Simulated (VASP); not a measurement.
The system is TbO.

```
CELL_PARAMETERS angstrom
2.78384 0.00000 0.00000
0.00000 2.78384 0.00000
0.00000 0.00000 5.56768
ATOMIC_POSITIONS crystal
Tb 0.00000 0.00000 0.00000
Tb 0.00000 0.00000 0.50000
O 0.50000 0.50000 0.25000
O 0.50000 0.50000 0.75000
```

The cell comes from a database or a generator and needn't be the stable form of this composition.

Base run:

| Quantity | Value |
| --- | --- |
| Program | VASP 6.6.1 |
| Functional | PBEsol |
| Potentials or basis | VASP PAW PBE potentials, release 64 (Tb, O) |
| Cutoff | 520 eV |
| k mesh | 7 × 7 × 4 |
| Occupations | gaussian, width 0.05 eV |
| Spin | collinear spin, antiferromagnetic start |
| Starting moments | [6.0, -6.0, 0.0, 0.0] μB |
| Hubbard terms | Tb f U = 3 eV |

Its results: band gap on the k mesh none (metal or under the smearing width); pressure 39.1 GPa; net moment 0.00 μB per cell; site moments Tb +5.49, -5.49; O +0.00 μB.

**Question.** The run is repeated on the same cell with these changes: hubbard terms from Tb f U = 3 eV to Tb f U = 4 eV; further incar settings from ALGO = Normal; EDIFF = 1e-06 to ALGO = Normal; EDIFF = 1e-07; NBANDS = 37. What comes out?

**Answer.** Band gap on the k mesh none (metal or under the smearing width); pressure 39.5 GPa; net moment 0.00 μB per cell; site moments Tb +5.47, -5.47; O +0.00 μB.

Caveats: the magnetic or orbital state may not be the lowest; the pressure on the cell as given is tens of GPa; the PAW data sets were made with another functional, which shifts forces and pressure a little; spin-orbit coupling is left out, which moves the levels of the heavy elements.

Not every run made on this cell is shown here.

Of two timed runs behind this (PBEsol+U single point; inputs of 4 atoms), the shorter took 3.5 min of wall time and the longer 6 min, on one MPI rank of Intel Xeon 6975P-C (Granite Rapids). Launch command: `mpirun -np 1 vasp_std > vasp.out`. The hosts were shared, so the times are rough.
